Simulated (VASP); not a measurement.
# NbInO4 in VASP: notebook

One slab, NbInO4, is run at these levels: PBE+U; tasks: single point.

Everything below comes from runs of VASP 6.6.1. Logs are shortened: lines on timing, memory, paths and dates and some standing lists are left out, and cuts for length are marked.

### 1 The slab as given

The cell holds a slab with vacuum, 12 atoms: a = 4.757 Å, b = 5.548 Å, c = 13.359 Å, α = 90.00°, β = 90.00°, γ = 91.45°.

The cell was built by a generator and needn't be a form met in nature.

### 2 Single point, PBE+U

Contents of INCAR:

```
ALGO = Fast
EDIFF = 1E-6
ENCUT = 520
GGA = PE
ISIF = 2
ISMEAR = -1
LASPH = T
LCHARG = F
LDAU = T
LDAUJ = 0 0 0
LDAUL = -1 2 -1
LDAUPRINT = 1
LDAUTYPE = 2
LDAUU = 0 5 0
LMAXMIX = 4
LREAL = F
LWAVE = F
NBANDS = 62
NELM = 150
PREC = Accurate
SIGMA = 0.05
```

Contents of KPOINTS:

```
k-points
0
Gamma
  3 3 1
```

Contents of POSCAR:

```
NbInO4
1.0
   -4.7570300000      0.0000000000      0.0000000000
    0.1403680000      5.5458640000      0.0000000000
    0.0000000000      0.0000000000    -13.3587640000
In Nb O
2 2 8
Direct
    0.4929820273      0.7254665819      0.8283937795
    0.5107454144      0.3947855555      0.6243375510
    0.0028400136      0.2201144853      0.8271919468
    0.0030639271      0.8978698360      0.6228916837
    0.7430446855      0.6528757287      0.9706560427
    0.2522369026      0.6929607361      0.6868857029
    0.2579276027      0.4009200370      0.8912838793
    0.7496013664      0.4247491464      0.7598253102
    0.7808261588      0.9610271727      0.7540568873
    0.2174621189      0.9122508233      0.9041266093
    0.2131013818      0.1578897355      0.7042097607
    0.7805006078      0.1149535942      0.9561428737
```

Potentials or basis: VASP PAW PBE potentials, release 64 (In_d, Nb_sv, O).

Started as:

```
cat potpaw_PBE.64/In_d/POTCAR potpaw_PBE.64/Nb_sv/POTCAR potpaw_PBE.64/O/POTCAR > POTCAR
mpirun -np 1 vasp_std > vasp.out
```

OUTCAR:

```text
EDIFF = 1E-6
   ENCUT = 520
   GGA = PE
   ISIF = 2
   ISMEAR = -1
   LASPH = T
   LREAL = F
   NELM = 150
   PREC = Accurate

 ion  position               nearest neighbor table
   1  0.493  0.725  0.828-  10 1.97   9 2.12   6 2.22   7 2.26   5 2.28   8 2.28   2 3.29
   2  0.511  0.395  0.624-   8 2.14  11 2.19   6 2.25   1 3.29
   3  0.003  0.220  0.827-   7 1.77   8 1.90  11 1.96   9 2.01  12 2.10  10 2.26
   4  0.003  0.898  0.623-   6 1.87  11 2.05   9 2.08
   5  0.743  0.653  0.971-   1 2.28
   6  0.252  0.693  0.687-   4 1.87   1 2.22   2 2.25
   7  0.258  0.401  0.891-   3 1.77   1 2.26
   8  0.750  0.425  0.760-   3 1.90   2 2.14   1 2.28
   9  0.781  0.961  0.754-   3 2.01   4 2.08   1 2.12
  10  0.217  0.912  0.904-   1 1.97   3 2.26
  11  0.213  0.158  0.704-   3 1.96   4 2.05   2 2.19
  12  0.781  0.115  0.956-   3 2.10

  LATTYP: Found a simple monoclinic cell.
 ALAT       =     4.7570300000
 B/A-ratio  =     2.8082152099
 C/A-ratio  =     1.1661982582
 COS(beta)  =    -0.0253022902

  Lattice vectors:

 A1 = (  -4.7570300000,   0.0000000000,   0.0000000000)
 A2 = (   0.0000000000,   0.0000000000,  13.3587640000)
 A3 = (   0.1403680000,   5.5458640000,   0.0000000000)

Analysis of symmetry for initial positions (statically):
=====================================================================
 Subroutine PRICEL returns:
 Original cell was already a primitive cell.

 Routine SETGRP: Setting up the symmetry group for a
 simple monoclinic supercell.

 Subroutine GETGRP returns: Found  1 space group operations
 (whereof  1 operations were pure point group operations)
 out of a pool of  4 trial point group operations.

The static configuration has the point symmetry C_1 .

Analysis of symmetry for dynamics (positions and initial velocities):
=====================================================================
 Subroutine PRICEL returns:
 Original cell was already a primitive cell.

[... 207 lines left out ...]
  o =  0.1025  v =  0.0000  0.0000  0.0000  0.0000  0.0000 -0.1712 -0.1064 -0.0455  0.2931  0.9335      0.0000  0.0000  0.0000  0.0000  0.0000  0.0000  0.0000  0.0000  0.0000  0.0000
  o =  0.1188  v = -0.3340  0.5947  0.6869  0.2483 -0.0380  0.0000  0.0000  0.0000  0.0000  0.0000      0.0000  0.0000  0.0000  0.0000  0.0000  0.0000  0.0000  0.0000  0.0000  0.0000
  o =  0.1188  v =  0.0000  0.0000  0.0000  0.0000  0.0000 -0.3340  0.5947  0.6869  0.2483 -0.0380      0.0000  0.0000  0.0000  0.0000  0.0000  0.0000  0.0000  0.0000  0.0000  0.0000
  o =  0.1693  v =  0.0000  0.0000  0.0000  0.0000  0.0000  0.4551  0.1653  0.3575 -0.7198  0.3458      0.0000  0.0000  0.0000  0.0000  0.0000  0.0000  0.0000  0.0000  0.0000  0.0000
  o =  0.1693  v =  0.4551  0.1653  0.3575 -0.7198  0.3458  0.0000  0.0000  0.0000  0.0000  0.0000      0.0000  0.0000  0.0000  0.0000  0.0000  0.0000  0.0000  0.0000  0.0000  0.0000
  o =  0.2283  v =  0.0000  0.0000  0.0000  0.0000  0.0000  0.6605  0.5486 -0.3010  0.4130  0.0394      0.0000  0.0000  0.0000  0.0000  0.0000  0.0000  0.0000  0.0000  0.0000  0.0000
  o =  0.2283  v =  0.6605  0.5486 -0.3010  0.4130  0.0394  0.0000  0.0000  0.0000  0.0000  0.0000      0.0000  0.0000  0.0000  0.0000  0.0000  0.0000  0.0000  0.0000  0.0000  0.0000
  o =  0.4268  v =  0.0000  0.0000  0.0000  0.0000  0.0000 -0.4645  0.5539 -0.5548 -0.4045  0.0780      0.0000  0.0000  0.0000  0.0000  0.0000  0.0000  0.0000  0.0000  0.0000  0.0000
  o =  0.4268  v = -0.4645  0.5539 -0.5548 -0.4045  0.0780  0.0000  0.0000  0.0000  0.0000  0.0000      0.0000  0.0000  0.0000  0.0000  0.0000  0.0000  0.0000  0.0000  0.0000  0.0000

 number of electron     100.0000000 magnetization

 Free energy of the ion-electron system (eV)
  ---------------------------------------------------
  ext. energy  EPLUGINS =         0.00000000
  ---------------------------------------------------
  free energy    TOTEN  =       -66.47627117 eV

  energy without entropy =      -66.33183067  energy(sigma->0) =      -66.40405092

 E-fermi :  -0.8720     XC(G=0):  -5.9840

 val. band max:       -0.8944796461   @ k =   0.0000   0.3333   0.0000
 cond. band min:      -0.8447470672   @ k =  -0.3333   0.3333   0.0000
 fundamental gap:      0.0497325789
 Fermi energy:        -0.8720253357

 k-point     1 :       0.0000    0.0000    0.0000
  band No.  band energies     occupation
      1     -58.4680      2.00000
      2     -56.6359      2.00000
      3     -34.9566      2.00000
      4     -34.4079      2.00000
      5     -34.2285      2.00000
      6     -33.0021      2.00000
[... 314 lines left out ...]
     61       4.0696      0.00000
     62       7.0955      0.00000

------------------------ aborting loop because EDIFF is reached ----------------------------------------

  FORCE on cell =-STRESS in cart. coord.  units (eV):
  Direction    XX          YY          ZZ          XY          YZ          ZX
  --------------------------------------------------------------------------------------
  -------------------------------------------------------------------------------------
  Total        6.4214829      6.8813679     -3.7756466     -1.8632807     -6.1421442     -0.4127492
  in kB       29.1927178     31.2834019    -17.1644757     -8.4706646    -27.9228154     -1.8764002
  external PRESSURE =      14.4372147 kB  Pullay stress =       0.0000000 kB

 VOLUME and BASIS-vectors are now :
 -----------------------------------------------------------------------------
  energy-cutoff  :      520.00
  volume of cell :      352.43
      direct lattice vectors                 reciprocal lattice vectors
    -4.757030000  0.000000000  0.000000000    -0.210215197  0.005320629  0.000000000
     0.140368000  5.545864000  0.000000000     0.000000000  0.180314555  0.000000000
     0.000000000  0.000000000-13.358764000     0.000000000  0.000000000 -0.074857225

 POSITION                                       TOTAL-FORCE (eV/Angst)
 -----------------------------------------------------------------------------------
     -2.24330      4.02334    -11.06632        -1.519944     -1.736848     -2.592427
     -2.37422      2.18943     -8.34038        -0.648269     -0.437322      0.304071
      0.01739      1.22072    -11.05026         0.993263     -1.228648     -5.657686
      0.11146      4.97946     -8.32106        -0.040877      0.300257     -4.615816
     -3.44304      3.62076    -12.96676        -0.095944      0.742284      1.166749
     -1.10263      3.84307     -9.17594         0.586643     -0.212683      2.129657
     -1.17069      2.22345    -11.90645        -1.630870      1.829375     -0.095775
     -3.50625      2.35560    -10.15033         1.427281      1.941524      0.710325
     -3.57952      5.32973    -10.07327         0.333652     -2.472567      3.987937
     -0.90642      5.05922    -12.07801         1.649633      1.741233      0.195099
     -0.99157      0.87564     -9.40737        -0.885149     -0.228396      3.130153
     -3.69673      0.63752    -12.77289        -0.169419     -0.238210      1.337713
 -----------------------------------------------------------------------------------
    total drift:                               -0.000991     -0.001258      0.000007

  FREE ENERGIE OF THE ION-ELECTRON SYSTEM (eV)
  ---------------------------------------------------
  free  energy   TOTEN  =       -66.4762711660 eV

  energy  without entropy=      -66.3318306702  energy(sigma->0) =      -66.40405092
```

OSZICAR:

```text
N       E                     dE             d eps       ncg     rms          rms(c)
DAV:   1     0.128371110414E+04    0.12837E+04   -0.47784E+04   620   0.158E+03
DAV:   2     0.121687779761E+03   -0.11620E+04   -0.11095E+04   772   0.506E+02
DAV:   3    -0.821678346187E+02   -0.20386E+03   -0.19963E+03   848   0.226E+02
[... 52 lines left out ...]
RMM:  56    -0.664762639003E+02   -0.31875E-05   -0.25692E-05   884   0.281E-02    0.394E-02
RMM:  57    -0.664762665905E+02   -0.26903E-05   -0.27345E-05   965   0.274E-02    0.231E-02
RMM:  58    -0.664762689147E+02   -0.23242E-05   -0.15712E-05   826   0.192E-02    0.144E-02
RMM:  59    -0.664762702603E+02   -0.13456E-05   -0.91039E-06   701   0.140E-02    0.111E-02
RMM:  60    -0.664762711660E+02   -0.90563E-06   -0.62211E-06   671   0.131E-02
   1 F= -.66476271E+02 E0= -.66404051E+02  d E =-.144440E+00
```

stdout:

```text
POSCAR found type information on POSCAR InNbO
 POSCAR found :  3 types and      12 ions
 scaLAPACK will be used
 LDA part: xc-table for (Slater+PW92), standard interpolation
 POSCAR, INCAR and KPOINTS ok, starting setup
 FFT: planning ... GRIDC
 FFT: planning ... GRID_SOFT
 FFT: planning ... GRID
 WAVECAR not read
 entering main loop
WARNING in EDDRMM: call to ZHEGV failed, returncode =   6  3     49
```

Run time: 5.2 min. Hardware: 1 thread of Intel Xeon Platinum 8559C (Emerald Rapids), shared host; peak memory 0.41 GiB.

What came out:

```yaml
Free_energy: -66.4763 eV
Largest_force: 5.874 eV/Å
Band_gap_on_the_k_mesh: 0.05 eV, indirect (least direct gap 0.07 eV)
```

Forces on the atoms (eV/Å):
```
In  -1.520 -1.737 -2.592
In  -0.648 -0.437  0.304
Nb   0.993 -1.229 -5.658
Nb  -0.041  0.300 -4.616
O   -0.096  0.742  1.167
O    0.587 -0.213  2.130
O   -1.631  1.829 -0.096
O    1.427  1.942  0.710
O    0.334 -2.473  3.988
O    1.650  1.741  0.195
O   -0.885 -0.228  3.130
O   -0.169 -0.238  1.338
```

Levels at points of the mesh, in eV from the valence-band top:
```
           k point  band 47  band 48  band 49  band 50  band 51  band 52  band 53  band 54
(0.00, 0.00, 0.00)    -0.50    -0.35    -0.20    -0.06     0.14     0.53     1.03     1.32
```

Eigenvalues of the final occupation matrices:
| site | spin | trace | eigenvalues |
| --- | --- | --- | --- |
| site 3 d | 1 | 0.93 | 0.11 0.14 0.16 0.22 0.29 |
| site 3 d | 2 | 0.93 | 0.11 0.14 0.16 0.22 0.29 |
| site 4 d | 1 | 1.05 | 0.10 0.12 0.17 0.23 0.43 |
| site 4 d | 2 | 1.05 | 0.10 0.12 0.17 0.23 0.43 |

Caveat: the k mesh is coarse (spacing up to 0.44 Å⁻¹), so the values aren't converged; spin-orbit coupling is left out, which moves the levels of the heavy elements.

### 3 Single point, PBE+U

Contents of INCAR:

```
SYSTEM = NbInO4
  PREC = Accurate
  ENCUT = 520
  EDIFF = 1E-6
  ISMEAR = -1
  SIGMA = 0.05
  LREAL = .FALSE.
  LASPH = .TRUE.
  NELM = 150
  ALGO = Normal
  ISIF = 2
  LWAVE = .FALSE.
  LCHARG = .TRUE.
  LMAXMIX = 4
  LDAU = .TRUE.
  LDAUTYPE = 2
  LDAUL = -1 2 -1
  LDAUU = 0 5 0
  LDAUJ = 0 0 0
  LDAUPRINT = 1
  GGA = PE
  LELF = .TRUE.
  LVHAR = .TRUE.
  NBANDS = 62
```

Contents of KPOINTS:

```
regular mesh
0
G
  3 3 1
  0 0 0
```

Contents of POSCAR:

```
NbInO4
1.0
   -4.7570300000      0.0000000000      0.0000000000
    0.1403680000      5.5458640000      0.0000000000
    0.0000000000      0.0000000000    -13.3587640000
In Nb O
2 2 8
Direct
    0.4945829806      0.7206206283      0.8273844796
    0.5101586637      0.3936870792      0.6260779815
    0.0096097805      0.2205845654      0.8280188946
    0.9986925947      0.8979370933      0.6259371002
    0.7443306052      0.6752608791      0.9683225933
    0.2307762826      0.6937955925      0.6768902422
    0.2628151521      0.4056947664      0.8907002923
    0.7493181947      0.4204030247      0.7562286451
    0.7736348932      0.9618602259      0.7503676238
    0.2003845014      0.9240644920      0.9060170537
    0.2161526351      0.1513562179      0.6973536624
    0.7635723944      0.1215361574      0.9509225554
```

Potentials or basis: VASP PAW PBE potentials, release 64 (In_d, Nb_sv, O).

Started as:

```
cat potpaw_PBE.64/In_d/POTCAR potpaw_PBE.64/Nb_sv/POTCAR potpaw_PBE.64/O/POTCAR > POTCAR
mpirun -np 1 vasp_std > vasp.out
```

It took 2.8 min on 1 thread of Intel Xeon Platinum 8559C (Emerald Rapids), shared host; peak memory 0.4 GiB.

Results (log left out):

* Free energy: -67.5517 eV
* Largest force: 6.189 eV/Å
* Band gap on the k mesh: none (metal or under the smearing width)

Forces on the atoms (eV/Å):
```
In  -0.394 -0.646 -3.779
In  -1.135 -0.318  1.670
Nb   1.234 -1.937 -5.747
Nb   2.423  2.456 -2.814
O   -0.132  0.909  1.290
O   -1.699 -2.367 -0.056
O   -1.306  1.819  0.337
O    0.917  1.904  0.118
O    0.070 -2.161  3.842
O    0.353  0.577  1.623
O    0.037 -0.113  1.852
O   -0.368 -0.123  1.663
```

Levels at points of the mesh, in eV from the Fermi level:
| k point | band 48 | band 49 | band 50 | band 51 | band 52 | band 53 |
| --- | --- | --- | --- | --- | --- | --- |
| (0.00, 0.00, 0.00) | -0.61 | -0.30 | 0.05 | 0.20 | 0.49 | 0.65 |

Eigenvalues of the final occupation matrices:
| site | spin | trace | eigenvalues |
| --- | --- | --- | --- |
| site 3 d | 1 | 0.92 | 0.10 0.15 0.16 0.22 0.29 |
| site 3 d | 2 | 0.92 | 0.10 0.15 0.16 0.22 0.29 |
| site 4 d | 1 | 1.02 | 0.12 0.15 0.21 0.23 0.30 |
| site 4 d | 2 | 1.02 | 0.12 0.15 0.21 0.23 0.30 |

Caveat: the k mesh is coarse (spacing up to 0.44 Å⁻¹), so the values aren't converged; U without spin polarisation on a metal has little footing.

### 4 Single point, PBE+U

Contents of INCAR:

```
  PREC = Accurate
  ENCUT = 520
  EDIFF = 1E-6
  ISMEAR = -1
  SIGMA = 0.05
  LREAL = False
  LASPH = True
  NELM = 150
  ALGO = Fast
  ISIF = 2
  LWAVE = False
  LCHARG = False
  LMAXMIX = 4
  LDAU = True
  LDAUTYPE = 2
  LDAUL = -1 2 -1
  LDAUU = 0 5 0
  LDAUJ = 0 0 0
  LDAUPRINT = 1
  GGA = PE
  NBANDS = 62
```

Contents of KPOINTS:

```
Automatic mesh
0
Gamma
  3 3 1
```

Contents of POSCAR:

```
NbInO4
1.0
   -4.7570300000      0.0000000000      0.0000000000
    0.1403680000      5.5458640000      0.0000000000
    0.0000000000      0.0000000000    -13.3587640000
In Nb O
2 2 8
Direct
    0.4954407940      0.7176544538      0.8274704157
    0.5096728698      0.3929110054      0.6273581897
    0.0127158818      0.2203766627      0.8300618231
    0.9921270643      0.8989100706      0.6283905457
    0.7424838916      0.7004455933      0.9645031531
    0.2174646390      0.6859455984      0.6670808766
    0.2736874718      0.4135523338      0.8891297878
    0.7502465375      0.4271008088      0.7536081931
    0.7709095616      0.9533006940      0.7419985861
    0.1838910427      0.9354924679      0.9071738972
    0.2187983864      0.1470099159      0.6891454179
    0.7520413726      0.1279021628      0.9437117835
```

Started as:

```
cat potpaw_PBE.64/In_d/POTCAR potpaw_PBE.64/Nb_sv/POTCAR potpaw_PBE.64/O/POTCAR > POTCAR
mpirun -np 1 vasp_std > vasp.out
```

It took 5.2 min on 1 thread of Intel Xeon Platinum 8559C (Emerald Rapids), shared host; peak memory 0.41 GiB.

The run converged. Its results:

| Item | Value |
| --- | --- |
| Free energy | -68.7810 eV |
| Largest force | 5.516 eV/Å |
| Band gap on the k mesh | none (metal or under the smearing width) |

Forces in eV/Å, atoms in the order of the input:
```
In   0.031  0.090 -3.820
In  -1.363 -0.128  2.278
Nb   1.213 -1.868 -5.046
Nb   3.470  3.595 -0.415
O   -0.227  0.981  1.088
O   -3.237 -3.916 -0.899
O   -0.296  1.013  0.731
O    0.194  1.174 -0.441
O    0.647 -1.138  1.830
O   -0.296 -0.036  2.286
O    0.312  0.208  0.745
O   -0.449  0.024  1.663
```

Levels at points of the mesh, in eV from the Fermi level:
| k point | band 48 | band 49 | band 50 | band 51 | band 52 | band 53 |
| --- | --- | --- | --- | --- | --- | --- |
| (0.00, 0.00, 0.00) | -0.76 | -0.35 | 0.03 | 0.39 | 0.57 | 0.80 |

Eigenvalues of the final occupation matrices:
| site | spin | trace | eigenvalues |
| --- | --- | --- | --- |
| site 3 d | 1 | 0.91 | 0.10 0.15 0.16 0.23 0.27 |
| site 3 d | 2 | 0.91 | 0.10 0.15 0.16 0.23 0.27 |
| site 4 d | 1 | 1.07 | 0.11 0.16 0.22 0.25 0.33 |
| site 4 d | 2 | 1.07 | 0.11 0.16 0.22 0.25 0.33 |

Caveat: the k mesh is coarse (spacing up to 0.44 Å⁻¹), so the values aren't converged; U without spin polarisation on a metal has little footing.
